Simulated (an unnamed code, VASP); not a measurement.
# InGaAsP in two plane-wave programs, part 2 of 2

Wanted: the spread between two codes on one cell, functional and k mesh. Of the first pair: The structure shown is the start of the unnamed-code relaxation below; VASP solves that cell, so the two are compared at the walk's first step.

VASP 6.6.1 and the unnamed code.

So far: Set-up; the unnamed code: relaxation, PBE.

### 3. VASP: single point, PBE, start cell, pair 1

Level of this step: PBE; plane waves and PAW (Ga_d, As, In_d, P) (VASP).

The same cell, functional, mesh and smearing now go to VASP, with its own data sets.

Lines of VASP's logs that name or quote its potential files are left out.

Input file INCAR:

```
SYSTEM = InGaAsP
PREC = Accurate
ENCUT = 400
EDIFF = 1E-06
NELM = 120
ISMEAR = -1
SIGMA = 0.02
LREAL = .FALSE.
ALGO = Normal
GGA = PE
NBANDS = 89
LORBIT = 11
LWAVE = .FALSE.
LCHARG = .FALSE.
ISIF = 2
LASPH = .TRUE.
GGA_COMPAT = .FALSE.
EFERMI = MIDGAP
KPAR = 4
```

Input file POSCAR:

```
InGaAsP
1.0
    4.0710610000      0.0000000000      0.0000000000
    0.0000000000      4.0710610000      0.0000000000
    0.0000000000      0.0000000000     23.0294000000
Ga As In P
4 4 4 4
Direct
    0.0000000000      0.0000000000      0.0000000000
    0.5000000000      0.5000000000      0.1202742147
    0.0000000000      0.0000000000      0.2405483860
    0.5000000000      0.5000000000      0.3608226007
    0.5000000000      0.0000000000      0.0601370856
    0.0000000000      0.5000000000      0.1804113003
    0.5000000000      0.0000000000      0.3006854716
    0.0000000000      0.5000000000      0.4209596863
    0.0000000000      0.0000000000      0.4810967720
    0.5000000000      0.5000000000      0.6108226007
    0.0000000000      0.0000000000      0.7405483860
    0.5000000000      0.5000000000      0.8702742147
    0.5000000000      0.0000000000      0.5459596863
    0.0000000000      0.5000000000      0.6756854716
    0.5000000000      0.0000000000      0.8054113003
    0.0000000000      0.5000000000      0.9351370856
```

Input file KPOINTS:

```
Automatic mesh
0
Gamma
6 6 1
0 0 0
```

PAW data sets: Ga_d, As, In_d and P (PBE family, release 64).

Started as:

```bash
> mpirun -np 4 vasp_std
```

Numbers of over 12 decimals in the logs are rounded to 6 here.

The program printed:

```text
[banner, memory and clock lines left out]
running    4 mpi-ranks, on    1 nodes
 distrk:  each k-point on    1 cores,    4 groups
 distr:  one band on    1 cores,    1 groups

 POSCAR found type information on POSCAR GaAsInP
 POSCAR found :  4 types and      16 ions
 LDA part: xc-table for (Slater+PW92), standard interpolation
 POSCAR, INCAR and KPOINTS ok, starting setup
 FFT: planning ... GRIDC
 FFT: planning ... GRID_SOFT
 FFT: planning ... GRID
 WAVECAR not read
 entering main loop
       N       E                     dE             d eps       ncg     rms          rms(c)
DAV:   1     0.142917833996E+04    0.14292E+04   -0.53356E+04  3000   0.178E+03
DAV:   2     0.209363613551E+03   -0.12198E+04   -0.11743E+04  3024   0.522E+02
DAV:   3    -0.446117453078E+02   -0.25398E+03   -0.23970E+03  3225   0.213E+02
DAV:   4    -0.672409092167E+02   -0.22629E+02   -0.22198E+02  3607   0.614E+01
DAV:   5    -0.683613818443E+02   -0.11205E+01   -0.11133E+01  4104   0.142E+01    0.147E+01
DAV:   6    -0.661747408561E+02    0.21866E+01   -0.42374E+00  3984   0.154E+01    0.713E+00
DAV:   7    -0.660420117268E+02    0.13273E+00   -0.26141E+00  4120   0.525E+00    0.300E+00
DAV:   8    -0.660315698205E+02    0.10442E-01   -0.24377E-01  3824   0.322E+00    0.144E+00
DAV:   9    -0.660390163835E+02   -0.74466E-02   -0.70387E-02  4160   0.135E+00    0.975E-01
DAV:  10    -0.660367435547E+02    0.22728E-02   -0.11582E-02  3880   0.954E-01    0.453E-01
DAV:  11    -0.660373549813E+02   -0.61143E-03   -0.66457E-03  3632   0.623E-01    0.751E-02
DAV:  12    -0.660373777461E+02   -0.22765E-04   -0.10205E-03  3824   0.263E-01    0.774E-02
DAV:  13    -0.660374044028E+02   -0.26657E-04   -0.24672E-04  3992   0.106E-01    0.324E-02
DAV:  14    -0.660374107065E+02   -0.63037E-05   -0.61049E-05  3400   0.687E-02    0.980E-03
DAV:  15    -0.660374129401E+02   -0.22336E-05   -0.21408E-05  2904   0.523E-02    0.102E-02
DAV:  16    -0.660374152959E+02   -0.23559E-05   -0.20332E-05  2992   0.130E-02    0.235E-03
DAV:  17    -0.660374155090E+02   -0.21312E-06   -0.35889E-07  1792   0.561E-03
   1 F= -.66037416E+02 E0= -.66037415E+02  d E =-.572280E-07
```

From OUTCAR (step 3):

```text
ion  position               nearest neighbor table
   1  0.000  0.000  0.000-   5 2.46   5 2.46  16 2.52  16 2.52
   2  0.500  0.500  0.120-   6 2.46   6 2.46   5 2.46   5 2.46
   3  0.000  0.000  0.241-   7 2.46   7 2.46   6 2.46   6 2.46
   4  0.500  0.500  0.361-   8 2.46   8 2.46   7 2.46   7 2.46
   5  0.500  0.000  0.060-   1 2.46   1 2.46   2 2.46   2 2.46
   6  0.000  0.500  0.180-   2 2.46   2 2.46   3 2.46   3 2.46
   7  0.500  0.000  0.301-   3 2.46   3 2.46   4 2.46   4 2.46
   8  0.000  0.500  0.421-   4 2.46   4 2.46   9 2.46   9 2.46
   9  0.000  0.000  0.481-   8 2.46   8 2.46  13 2.52  13 2.52
  10  0.500  0.500  0.611-  14 2.52  14 2.52  13 2.52  13 2.52
  11  0.000  0.000  0.741-  15 2.52  15 2.52  14 2.52  14 2.52
  12  0.500  0.500  0.870-  16 2.52  16 2.52  15 2.52  15 2.52
  13  0.500  0.000  0.546-   9 2.52   9 2.52  10 2.52  10 2.52
  14  0.000  0.500  0.676-  10 2.52  10 2.52  11 2.52  11 2.52
  15  0.500  0.000  0.805-  11 2.52  11 2.52  12 2.52  12 2.52
  16  0.000  0.500  0.935-  12 2.52  12 2.52   1 2.52   1 2.52

  LATTYP: Found a simple tetragonal cell.
 ALAT       =     4.0710610000
 C/A-ratio  =     5.6568545644

 Subroutine GETGRP returns: Found  4 space group operations
 (whereof  4 operations were pure point group operations)

The static configuration has the point symmetry C_2v.

 Found     16 irreducible k-points:

   k-points           NKPTS =     16   k-points in BZ     NKDIM =     16   number of bands    NBANDS=     89

   dimension x,y,z NGX =    28 NGY =   28 NGZ =  150
   dimension x,y,z NGXF=    56 NGYF=   56 NGZF=  300

   ENCUT  =  400.0 eV  29.40 Ry    5.42 a.u.   6.64  6.64 37.56*2*pi/ulx,y,z

   NELECT =     144.0000    total number of electrons

 k-points in reciprocal lattice and weights: Automatic mesh
   0.00000000  0.00000000  0.00000000       0.028
   0.16666667  0.00000000  0.00000000       0.056
   0.00000000  0.16666667  0.00000000       0.056
   0.33333333  0.00000000  0.00000000       0.056
   0.00000000  0.33333333  0.00000000       0.056
   0.50000000  0.00000000  0.00000000       0.028
   0.00000000  0.50000000  0.00000000       0.028
   0.16666667  0.16666667  0.00000000       0.111
   0.33333333  0.16666667  0.00000000       0.111
[...]
-0.33333333  0.50000000  0.00000000       0.056
   0.50000000  0.50000000  0.00000000       0.028

 average (electrostatic) potential at core
       1 -65.5783       2 -65.7086       3 -65.7104       4 -65.7351       5 -49.6459
       6 -49.6492       7 -49.6442       8 -49.6161       9 -96.4391      10 -96.2435
      11 -96.2348      12 -96.2070      13 -83.3184      14 -83.3082      15 -83.3042
      16 -83.3676

 E-fermi :   4.9145

 k-point     1 :       0.0000    0.0000    0.0000
  band No.  band energies     occupation
    ...
     68       4.0539      2.00000
     69       4.0619      2.00000
     70       4.6046      2.00000
     71       4.6291      2.00000
     72       4.6362      2.00000
     73       5.1797      0.00000
     74       5.9700      0.00000
     75       6.0052      0.00000
     76       6.3079      0.00000
     77       6.4945      0.00000
    ...

 k-point     2 :       0.1667    0.0000    0.0000
  band No.  band energies     occupation
    ...
     68       4.0037      2.00000
     69       4.0612      2.00000
     70       4.1602      2.00000
     71       4.1827      2.00000
     72       4.5325      2.00000
     73       6.2775      0.00000
     74       6.3097      0.00000
     75       6.4386      0.00000
     76       6.5963      0.00000
     77       6.7027      0.00000
    ...

 k-point     3 :       0.0000    0.1667    0.0000
  band No.  band energies     occupation
    ...
     68       3.9961      2.00000
     69       4.0547      2.00000
     70       4.1626      2.00000
     71       4.1829      2.00000
     72       4.5298      2.00000
     73       6.2247      0.00000
     74       6.2745      0.00000
     75       6.4223      0.00000
     76       6.5460      0.00000
     77       6.7211      0.00000
    ...

  Total        7.8915297      9.6859100      8.4252516      0.0000000      0.0000000      0.0000000
  in kB       33.1263764     40.6586701     35.3667878      0.0000000      0.0000000      0.0000000
  external PRESSURE =      36.3839448 kB  Pullay stress =       0.0000000 kB

  energy-cutoff  :      400.00
  volume of cell :      381.68
      direct lattice vectors                 reciprocal lattice vectors
     4.071061000  0.000000000  0.000000000     0.245636211  0.000000000  0.000000000
     0.000000000  4.071061000  0.000000000     0.000000000  0.245636211  0.000000000
     0.000000000  0.000000000 23.029400000     0.000000000  0.000000000  0.043422755

 POSITION                                       TOTAL-FORCE (eV/Angst)
 -----------------------------------------------------------------------------------
      0.00000      0.00000      0.00000         0.000000      0.000000     -1.216349
      2.03553      2.03553      2.76984         0.000000      0.000000     -0.008299
      0.00000      0.00000      5.53969         0.000000      0.000000      0.003785
      2.03553      2.03553      8.30953         0.000000      0.000000     -0.083267
      2.03553      0.00000      1.38492         0.000000      0.000000     -0.099429
      0.00000      2.03553      4.15476         0.000000      0.000000     -0.002209
      2.03553      0.00000      6.92461         0.000000      0.000000     -0.004567
      0.00000      2.03553      9.69445         0.000000      0.000000     -1.626454
      0.00000      0.00000     11.07937         0.000000      0.000000      1.615437
      2.03553      2.03553     14.06688         0.000000      0.000000      0.012858
      0.00000      0.00000     17.05439         0.000000      0.000000      0.004462
      2.03553      2.03553     20.04189         0.000000      0.000000      0.088835
      2.03553      0.00000     12.57312         0.000000      0.000000      0.094088
      0.00000      2.03553     15.56063         0.000000      0.000000     -0.003416
      2.03553      0.00000     18.54814         0.000000      0.000000     -0.006398
      0.00000      2.03553     21.53565         0.000000      0.000000      1.230920
 -----------------------------------------------------------------------------------
    total drift:                                0.000000      0.000000     -0.005027

  FREE ENERGIE OF THE ION-ELECTRON SYSTEM (eV)
  ---------------------------------------------------
  free  energy   TOTEN  =       -66.0374155090 eV

  energy  without entropy=      -66.0374154518  energy(sigma->0) =      -66.03741548

 total charge
# of ion       s       p       d       tot
------------------------------------------
    1        0.872   0.719   9.985  11.576
    2        0.881   0.785   9.991  11.658
    3        0.881   0.786   9.991  11.658
    4        0.881   0.783   9.993  11.656
    5        1.211   1.585   0.030   2.826
    6        1.210   1.588   0.030   2.828
    7        1.210   1.589   0.030   2.829
    8        1.209   1.651   0.032   2.892
    9        0.848   0.865   9.911  11.624
   10        0.829   0.785   9.903  11.516
   11        0.828   0.784   9.903  11.516
   12        0.829   0.786   9.902  11.517
   13        1.028   1.510   0.000   2.538
   14        1.029   1.508   0.000   2.537
   15        1.029   1.507   0.000   2.536
   16        1.032   1.462   0.000   2.494
--------------------------------------------------
tot         15.809  18.692  79.701 114.202

[... 3 further parts left out ...]
```

The run ends at a pressure of 3.64 GPa, with forces up to 1.6 eV/Å.

### 4. Comparison

Known differences besides the potentials themselves: the data sets hold 184 valence electrons in the unnamed code (on its default PAW (the set named soft_2) files) and 144 in VASP; the cutoff is 420 eV in the unnamed code and 400 eV in VASP. Total energies have different zeros and are not compared.

Forces on 7 of the 16 atoms, those with the largest forces and the largest differences (eV/Å; atoms numbered as in POSCAR):

| atom | unnamed code x, y, z | VASP x, y, z |
| --- | --- | --- |
| Ga1 | 0.000, 0.000, -1.202 | 0.000, 0.000, -1.216 |
| As5 | 0.000, 0.000, -0.100 | 0.000, 0.000, -0.099 |
| As8 | 0.000, 0.000, -1.631 | 0.000, 0.000, -1.626 |
| In9 | 0.000, 0.000, 1.599 | 0.000, 0.000, 1.615 |
| In12 | 0.000, 0.000, 0.088 | 0.000, 0.000, 0.089 |
| P13 | 0.000, 0.000, 0.094 | 0.000, 0.000, 0.094 |
| P16 | 0.000, 0.000, 1.238 | 0.000, 0.000, 1.231 |

The forces differ by 3.4 meV/Å r.m.s., which is 0.8 % of the r.m.s. force of 0.415 eV/Å (both taken over all components).

### 5. The unnamed code: relaxation, PBE

This run makes the geometry at which the two programs are then compared. The cell compared in this pair holds 394.12 Å³, against 381.68 Å³ for the pair before.

The structure compared here is the end of the unnamed-code relaxation.

This is the run of step 2 again, met here at its other cell.

### 6. VASP: single point, PBE, cell relaxed in part, pair 2

The same cell, functional, mesh and smearing now go to VASP, with its own data sets.

Changes to INCAR since step 3:

```diff
@@ -2,3 +2,3 @@
 PREC = Accurate
-ENCUT = 400
+ENCUT = 500
 EDIFF = 1E-06
```

Input file POSCAR:

```
InGaAsP
1.0
    4.0710612267      0.0000000000      0.0000000000
    0.0000000000      4.0710612267      0.0000000000
    0.0000000000      0.0000000000     23.7800677889
Ga As In P
4 4 4 4
Direct
    0.0000000000      0.0000000000      0.9952942773
    0.5000000000      0.5000000000      0.1155310829
    0.0000000000      0.0000000000      0.2359389784
    0.5000000000      0.5000000000      0.3564466210
    0.5000000000      0.0000000000      0.0554434522
    0.0000000000      0.5000000000      0.1757262129
    0.5000000000      0.0000000000      0.2961201102
    0.0000000000      0.5000000000      0.4159643602
    0.0000000000      0.0000000000      0.4858788434
    0.5000000000      0.5000000000      0.6155576577
    0.0000000000      0.0000000000      0.7451600208
    0.5000000000      0.5000000000      0.8747227874
    0.5000000000      0.0000000000      0.5506465372
    0.0000000000      0.5000000000      0.6803440118
    0.5000000000      0.0000000000      0.8099605688
    0.0000000000      0.5000000000      0.9400386538
```

KPOINTS is that of step 3.

Started as:

```bash
> mpirun -np 4 vasp_std
```

The program printed:

```text
[... set-up lines as in an earlier step ...]
 entering main loop
       N       E                     dE             d eps       ncg     rms          rms(c)
DAV:   1     0.154416704181E+04    0.15442E+04   -0.59903E+04  3025   0.203E+03
DAV:   2     0.251737719313E+03   -0.12924E+04   -0.12442E+04  2936   0.600E+02
DAV:   3    -0.391489145802E+02   -0.29089E+03   -0.27529E+03  3227   0.234E+02
DAV:   4    -0.674201332645E+02   -0.28271E+02   -0.27738E+02  3582   0.686E+01
[...]
DAV:  14    -0.665243742917E+02   -0.57666E-05   -0.88708E-05  3944   0.519E-02    0.865E-03
DAV:  15    -0.665243751225E+02   -0.83082E-06   -0.10192E-05  2968   0.294E-02    0.574E-03
DAV:  16    -0.665243758152E+02   -0.69274E-06   -0.28309E-06  2336   0.149E-02
   1 F= -.66524376E+02 E0= -.66524325E+02  d E =-.100743E-03
```

Hardware: 4 MPI ranks of Intel Xeon Platinum 8259CL at 2.50GHz (Skylake/Cascade Lake), shared host.

From OUTCAR (step 6):

```text
  Total        4.1503575      3.7217724      0.1419182      0.0000000      0.0000000      0.0000000
  in kB       16.8720451     15.1297601      0.5769261      0.0000000      0.0000000      0.0000000
  external PRESSURE =      10.8595771 kB  Pullay stress =       0.0000000 kB

 POSITION                                       TOTAL-FORCE (eV/Angst)
 -----------------------------------------------------------------------------------
      0.00000      0.00000     23.66817         0.000000      0.000000     -0.018822
      2.03553      2.03553      2.74734         0.000000      0.000000     -0.001906
      0.00000      0.00000      5.61064         0.000000      0.000000     -0.001213
      2.03553      2.03553      8.47632         0.000000      0.000000     -0.008993
      2.03553      0.00000      1.31845         0.000000      0.000000      0.002712
      0.00000      2.03553      4.17878         0.000000      0.000000      0.001246
      2.03553      0.00000      7.04176         0.000000      0.000000      0.000999
      0.00000      2.03553      9.89166         0.000000      0.000000      0.012281
      0.00000      0.00000     11.55423         0.000000      0.000000      0.010018
      2.03553      2.03553     14.63800         0.000000      0.000000     -0.002755
      0.00000      0.00000     17.71996         0.000000      0.000000      0.001063
      2.03553      2.03553     20.80097         0.000000      0.000000     -0.009430
      2.03553      0.00000     13.09441         0.000000      0.000000      0.005914
      0.00000      2.03553     16.17863         0.000000      0.000000      0.002290
      2.03553      0.00000     19.26092         0.000000      0.000000      0.000545
      0.00000      2.03553     22.35418         0.000000      0.000000      0.006051
 -----------------------------------------------------------------------------------
    total drift:                                0.000000      0.000000      0.000663

  FREE ENERGIE OF THE ION-ELECTRON SYSTEM (eV)
  ---------------------------------------------------
  free  energy   TOTEN  =       -66.5243758152 eV

  energy  without entropy=      -66.5242750727  energy(sigma->0) =      -66.52432544

[... 1 part as in an earlier step ...]

[... 2 further parts left out ...]
[key lines of the parts left out:]
E-fermi :   4.5604
```

The run ends at a pressure of 1.09 GPa, with forces up to 0.019 eV/Å.

### 7. Differences

What differs besides the data sets and the points named for the pairs above, as far as they apply: the data sets hold 184 valence electrons in the unnamed code (on its default PAW (the set named soft_2) files) and 144 in VASP; the cutoff is 420 eV in the unnamed code and 500 eV in VASP; the unnamed code's pressure holds a Pulay correction, VASP's none. Total energies have different zeros and are not compared.

Both answers:

| quantity | unnamed code | VASP | difference |
| --- | --- | --- | --- |
| pressure (GPa) | 1.03 | 1.09 | -0.05 |
| gap on the k mesh (eV) | 0.198 | 0.197 | +0.001 |

The largest component of a force difference here is 12 meV/Å. A gap on the mesh is an upper bound, since the band edges may lie between its points.

### 8. Results

- r.m.s. force difference (single point, PBE, start cell, pair 1): 0.83 % of the r.m.s. force
- difference in gap on the k mesh (single point, PBE, cell relaxed in part, pair 2): 0.0014 eV

In words: The r.m.s. force difference is 0.83 % of the r.m.s. force (single point, PBE, start cell, pair 1), within the 3 % picked in this series as the mark of a large difference. The data sets hold unlike numbers of valence electrons (184 in the unnamed code and 144 in VASP), so part of the differences may come from the potentials. Such differences can come from data sets, numerical settings and the points named under the comparisons, not from the functional's error against experiment.

[Lines on the potential files, build, host, timing and source positions are cut from VASP's logs without a mark.]

[Logs are printed without paths, hosts, clocks, repeated set-up lines and the standing remarks that a program may print on its own settings, such as how far it seeks lower states.]

[Hosts, paths, dates, database ids (printed as entryN), source tags and the programs' standing remarks are cut or masked in the printed files.]

[VASP runs that did not converge can be left out without a line of their own.]
